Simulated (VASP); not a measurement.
Calculation: LDA (Ceperley-Alder, Perdew-Zunger), VASP's LDA PAW potentials (set 64) (plane waves; VASP).

VASP input:

**KPOINTS**
```
Automatic mesh
0
Gamma
7 7 7
0 0 0
```

**POSCAR**
```
Na2S
1.0
  0.0000000000   2.7272282212   2.7272282212
  2.7272282212   0.0000000000   2.7272282212
  2.7272282212   2.7272282212   0.0000000000
Na S
2 1
direct
  0.2500000000   0.2500000000   0.2500000000
  0.7500000000   0.7500000000   0.7500000000
  0.0000000000   1.0000000000   0.0000000000
```

**INCAR**
```
ALGO = Normal
EDIFF = 1E-6
EDIFFG = -0.02
ENCUT = 500
IBRION = 2
ISIF = 3
ISMEAR = 0
LASPH = .TRUE.
LCHARG = .FALSE.
LREAL = .FALSE.
LWAVE = .FALSE.
NELM = 100
NSW = 40
PREC = Accurate
PSTRESS = 450
SIGMA = 0.05
SYSTEM = Na2S
```

POTCAR, in this order: Na_pv S (LDA.64 set). Program: vasp_std.

The resulting files:

**OUTCAR**
```
 ion  position               nearest neighbor table
   1  0.250  0.250  0.250-   3 2.36   3 2.36   3 2.36   3 2.36   2 2.73   2 2.73   2 2.73   2 2.73
                             2 2.73   2 2.73
   2  0.750  0.750  0.750-   3 2.36   3 2.36   3 2.36   3 2.36   1 2.73   1 2.73   1 2.73   1 2.73
                             1 2.73   1 2.73
   3  0.000  0.000  0.000-   2 2.36   2 2.36   2 2.36   1 2.36   1 2.36   1 2.36   2 2.36   1 2.36
  LATTYP: Found a face centered cubic cell.
 ALAT       =     5.4544564424
 Subroutine PRICEL returns:
 Original cell was already a primitive cell.
 Subroutine GETGRP returns: Found 48 space group operations
The static configuration has the point symmetry O_h .
The dynamic configuration has the point symmetry O_h .
 Subroutine INISYM returns: Found 48 space group operations
 Subroutine IBZKPT returns following result:
 Found     20 irreducible k-points:

 Following reciprocal coordinates:
            Coordinates               Weight
  0.000000  0.000000  0.000000      1.000000
  0.142857  0.000000  0.000000      8.000000
  0.285714  0.000000  0.000000      8.000000
  0.428571  0.000000  0.000000      8.000000
  0.142857  0.142857  0.000000      6.000000
  0.285714  0.142857  0.000000     24.000000
  0.428571  0.142857  0.000000     24.000000
 -0.428571  0.142857  0.000000     24.000000
 -0.285714  0.142857  0.000000     24.000000
 -0.142857  0.142857  0.000000     12.000000
  0.285714  0.285714  0.000000      6.000000
  0.428571  0.285714  0.000000     24.000000
 -0.428571  0.285714  0.000000     24.000000
 -0.285714  0.285714  0.000000     12.000000
  0.428571  0.428571  0.000000      6.000000
 -0.428571  0.428571  0.000000     12.000000
  0.428571  0.285714  0.142857     24.000000
 -0.428571  0.285714  0.142857     48.000000
 -0.428571  0.428571  0.142857     24.000000
 -0.285714  0.428571  0.142857     24.000000
   k-points           NKPTS =     20   k-points in BZ     NKDIM =     20   number of bands    NBANDS=     14
   number of dos      NEDOS =    301   number of ions     NIONS =      3
   total plane-waves  NPLWV =  21952
   dimension x,y,z NGX =    28 NGY =   28 NGZ =   28
   dimension x,y,z NGXF=    56 NGYF=   56 NGZF=   56
   ions per type =               2   1
   PREC   = accura    normal or accurate (medium, high low for compatibility)
   ISTART =      0    job   : 0-new  1-cont  2-samecut
   ICHARG =      2    charge: 1-file 2-atom 10-const
   ISPIN  =      1    spin polarized calculation?
   LNONCOLLINEAR =      F non collinear calculations
   LSORBIT =      F    spin-orbit coupling
   INIWAV =      1    electr: 0-lowe 1-rand  2-diag
   ENCUT  =  500.0 eV  36.75 Ry    6.06 a.u.   7.03  7.03  7.03*2*pi/ulx,y,z
   NELM   =    100;   NELMIN=  2; NELMDL= -5     # of ELM steps
   EDIFF  = 0.1E-05   stopping-criterion for ELM
   LREAL  =      F    real-space projection
   NLSPLINE    = F    spline interpolate recip. space projectors
   LMAXMIX     =    2 max onsite mixed and CHGCAR
   VOSKOWN=      0    Vosko Wilk Nusair interpolation
   EDIFFG = -.2E-01   stopping-criterion for IOM
   NSW    =     40    number of steps for IOM
   NBLOCK =      1;   KBLOCK =     40    inner block; outer block
   IBRION =      2    ionic relax: 0-MD 1-quasi-New 2-CG
   NFREE  =      1    steps in history (QN), initial steepest desc. (CG)
   ISIF   =      3    stress and relaxation
   ISYM   =      2    0-nonsym 1-usesym 2-fastsym
   TEIN   =    0.0    initial temperature
   TEBEG  =    0.0;   TEEND  =   0.0 temperature during run
   SMASS  =  -3.00    Nose mass-parameter (am)
   PSTRESS=  450.0 pullay stress
   NELECT =      20.0000    total number of electrons
   EFERMI =   0.00;   METHOD = LEGACY
   ISMEAR =     0;   SIGMA  =   0.05  broadening in eV -4-tet -1-fermi 0-gaus
   IALGO  =     38    algorithm
   LDIAG  =      T    sub-space diagonalisation (order eigenvalues)
...
```

### OSZICAR
```
       N       E                     dE             d eps       ncg     rms          rms(c)
DAV:   1     0.142030687647E+03    0.14203E+03   -0.11275E+04   560   0.173E+03
DAV:   2    -0.112978181443E+01   -0.14316E+03   -0.14014E+03   584   0.380E+02
DAV:   3    -0.963814555573E+01   -0.85084E+01   -0.84918E+01   716   0.927E+01
DAV:   4    -0.974922478037E+01   -0.11108E+00   -0.11101E+00   662   0.110E+01
DAV:   5    -0.975135829247E+01   -0.21335E-02   -0.21334E-02   730   0.151E+00    0.517E+00
DAV:   6    -0.879515719354E+01    0.95620E+00   -0.17807E+00   786   0.105E+01    0.478E+00
DAV:   7    -0.866773263924E+01    0.12742E+00   -0.38263E-01   620   0.424E+00    0.291E+00
DAV:   8    -0.865816220290E+01    0.95704E-02   -0.15236E-02   728   0.173E+00    0.171E-01
DAV:   9    -0.865790667455E+01    0.25553E-03   -0.17394E-03   826   0.756E-01    0.140E-01
DAV:  10    -0.865793055558E+01   -0.23881E-04   -0.30704E-04   644   0.156E-01    0.540E-02
DAV:  11    -0.865791435631E+01    0.16199E-04   -0.51874E-05   656   0.884E-02    0.296E-02
DAV:  12    -0.865791423152E+01    0.12479E-06   -0.38675E-06   692   0.128E-02
   1 F= 0.27366147E+01 E0= 0.27366147E+01  d E =0.273661E+01
```

### OUTCAR
```
------------------------ aborting loop because EDIFF is reached ----------------------------------------
  FORCE on cell =-STRESS in cart. coord.  units (eV):
  Direction    XX          YY          ZZ          XY          YZ          ZX
  --------------------------------------------------------------------------------------
  Total       11.3736005     11.3736005     11.3736005      0.0000000     -0.0000000      0.0000000
  in kB      449.1734824    449.1734824    449.1734824      0.0000000     -0.0000000      0.0000000
  external PRESSURE =      -0.8265176 kB  Pullay stress =     450.0000000 kB
  volume of cell :       40.57
      direct lattice vectors                 reciprocal lattice vectors
     0.000000000  2.727228221  2.727228221    -0.183336325  0.183336325  0.183336325
     2.727228221  0.000000000  2.727228221     0.183336325 -0.183336325  0.183336325
     2.727228221  2.727228221  0.000000000     0.183336325  0.183336325 -0.183336325
 POSITION                                       TOTAL-FORCE (eV/Angst)
 -----------------------------------------------------------------------------------
      1.36361      1.36361      1.36361        -0.000000     -0.000000     -0.000000
      4.09084      4.09084      4.09084         0.000000      0.000000      0.000000
      0.00000      0.00000      0.00000        -0.000000     -0.000000     -0.000000
 -----------------------------------------------------------------------------------
    total drift:                                0.000000      0.000000      0.000000
  FREE ENERGIE OF THE ION-ELECTRON SYSTEM (eV)
  ---------------------------------------------------
  free  energy   TOTEN  =        -8.6579142315 eV

  energy  without entropy=       -8.6579142315  energy(sigma->0) =       -8.65791423
  enthalpy is  TOTEN    =         2.7366146605 eV   P V=       11.3945288920

 reached required accuracy - stopping structural energy minimisation
```
(Selected blocks of OUTCAR.)

The compound is Na2S in the antifluorite structure. It was relaxed first under an external pressure of 45 GPa.
